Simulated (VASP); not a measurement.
A VASP calculation is set up with these files.

KPOINTS:
```
Automatic mesh
0
Gamma
6 6 6
0 0 0
```

**INCAR**
```
SYSTEM = LiIn
PREC = Accurate
ENCUT = 520
EDIFF = 1E-6
NELM = 100
ALGO = Normal
LREAL = .FALSE.
LASPH = .TRUE.
ISMEAR = 1
SIGMA = 0.1
GGA = PE
LMAXMIX = 4
LWAVE = .FALSE.
LCHARG = .FALSE.
ISIF = 2
IBRION = 0
NSW = 3
TEBEG = 300
```

**POSCAR**
```
LiIn
1
    0.0000000000     3.4074950000     3.4074950000
    3.4074950000     0.0000000000     3.4074950000
    3.4074950000     3.4074950000     0.0000000000
Li In
2 2
Direct
  0.0000000000   0.0000000000   0.0000000000
  0.2500000000   0.2500000000   0.2500000000
  0.5000000000   0.5000000000   0.5000000000
  0.7500000000   0.7500000000   0.7500000000
```

POTCAR, in this order: Li_sv In_d (PBE.64 set). Program: vasp_std.

The run wrote:

**standard output**
```
 POSCAR found type information on POSCAR LiIn
 POSCAR found :  2 types and       4 ions
 Reading from existing POTCAR

 -----------------------------------------------------------------------------
|                                                                             |
|     EEEEEEE  RRRRRR   RRRRRR   OOOOOOO  RRRRRR      ###     ###     ###     |
|     E        R     R  R     R  O     O  R     R     ###     ###     ###     |
|     E        R     R  R     R  O     O  R     R     ###     ###     ###     |
|     EEEEE    RRRRRR   RRRRRR   O     O  RRRRRR       #       #       #      |
|     E        R   R    R   R    O     O  R   R                               |
|     E        R    R   R    R   O     O  R    R      ###     ###     ###     |
|     EEEEEEE  R     R  R     R  OOOOOOO  R     R     ###     ###     ###     |
|                                                                             |
|     Fatal error! IBRION=0, but no entry for POTIM on file INCAR. MUST       |
|     be specified!                                                           |
|                                                                             |
|       ---->  I REFUSE TO CONTINUE WITH THIS SICK JOB ... BYE!!! <----       |
|                                                                             |
 -----------------------------------------------------------------------------
```

Question: From input and log, find the fault in this run and mend it.

Answer: The cause: molecular dynamics (IBRION = 0) was asked for without POTIM. VASP stops with an error: Fatal error! IBRION=0, but no entry for POTIM on file INCAR. MUST be specified! ----> I REFUSE TO CONTINUE WITH THIS SICK JOB ... BYE!!! <---- To mend it, set POTIM to the time step in fs (1 to 2 fs suits most solids). The plain static run on this cell (PBE GGA, plane waves, VASP's PBE PAW potentials (set 64)) converges, and its OSZICAR ends with
```
   1 F= -.99393549E+01 E0= -.99391531E+01  d E =-.605507E-03
```

The structure comes from a computed database's LiIn entry (Fd-3m); how it stands against other phases isn't given here. The cell was not relaxed at this level.
